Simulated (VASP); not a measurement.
OSZICAR of a VASP run on Zr2Si (space group I4/mcm):

### OSZICAR
```
       N       E                     dE             d eps       ncg     rms          rms(c)
DAV:   1     0.379508128206E+03    0.37951E+03   -0.26573E+04  2656   0.141E+03
DAV:   2    -0.891080276214E+02   -0.46862E+03   -0.46334E+03  3000   0.429E+02
DAV:   3    -0.136772287160E+03   -0.47664E+02   -0.46907E+02  4599   0.926E+01
DAV:   4    -0.140874792972E+03   -0.41025E+01   -0.40823E+01  3864   0.269E+01
DAV:   5    -0.141068645616E+03   -0.19385E+00   -0.19375E+00  3942   0.511E+00    0.297E+01
DAV:   6    -0.116281100962E+03    0.24788E+02   -0.21623E+01  3508   0.260E+01    0.918E+00
DAV:   7    -0.110801383758E+03    0.54797E+01   -0.41473E+00  2806   0.131E+01    0.283E+00
DAV:   8    -0.112583716489E+03   -0.17823E+01   -0.32302E+00  3069   0.107E+01    0.174E+00
DAV:   9    -0.113483433446E+03   -0.89972E+00   -0.44481E-01  3158   0.532E+00    0.110E+00
DAV:  10    -0.112700984259E+03    0.78245E+00   -0.12859E-01  3008   0.241E+00    0.316E-01
DAV:  11    -0.113448037341E+03   -0.74705E+00   -0.23288E-01  2805   0.379E+00    0.269E-01
DAV:  12    -0.113449547415E+03   -0.15101E-02   -0.82926E-03  4191   0.471E-01    0.262E-01
DAV:  13    -0.113486583499E+03   -0.37036E-01   -0.32279E-03  2846   0.425E-01    0.261E-01
DAV:  14    -0.113547131650E+03   -0.60548E-01   -0.37424E-02  2814   0.132E+00    0.569E-01
DAV:  15    -0.113550814187E+03   -0.36825E-02   -0.16852E-02  2807   0.857E-01    0.359E-01
DAV:  16    -0.113550675935E+03    0.13825E-03   -0.16542E-03  3910   0.199E-01    0.237E-01
DAV:  17    -0.113550387673E+03    0.28826E-03   -0.19644E-04  3313   0.735E-02    0.181E-01
DAV:  18    -0.113551786008E+03   -0.13983E-02   -0.18721E-03  2703   0.285E-01    0.507E-02
DAV:  19    -0.113551675007E+03    0.11100E-03   -0.18535E-04  3417   0.799E-02    0.348E-02
DAV:  20    -0.113551714485E+03   -0.39478E-04   -0.52871E-05  3053   0.442E-02    0.256E-02
DAV:  21    -0.113551708423E+03    0.60620E-05   -0.45413E-05  3462   0.314E-02    0.133E-02
DAV:  22    -0.113551712099E+03   -0.36758E-05   -0.23491E-05  2780   0.302E-02    0.107E-02
DAV:  23    -0.113551710701E+03    0.13981E-05   -0.16304E-06  2201   0.924E-03    0.556E-03
DAV:  24    -0.113551711745E+03   -0.10444E-05   -0.24527E-06  1970   0.728E-03    0.226E-03
DAV:  25    -0.113551711225E+03    0.52014E-06   -0.50461E-07  1402   0.414E-03
   1 F= -.11355171E+03 E0= -.11355200E+03  d E =-.113552E+03
```

Question: Which electronic solver shows in the log?

Answer: It is blocked Davidson (ALGO = Normal, or the opening steps of other solvers). The INCAR had ALGO = Normal.

Question: Can the final energy be trusted as converged?

Answer: Self-consistency was reached. It stopped with EDIFF = 1E-6, NELM = 100, NSW = 60 and EDIFFG = -0.02 after 1 ionic step (r2SCAN meta-GGA, plane waves, VASP's PBE PAW potentials (set 64)).

The structure comes from a computed database's Zr2Si entry (I4/mcm); how it stands against other phases isn't given here. It was relaxed first. The start is the result of an earlier pass.
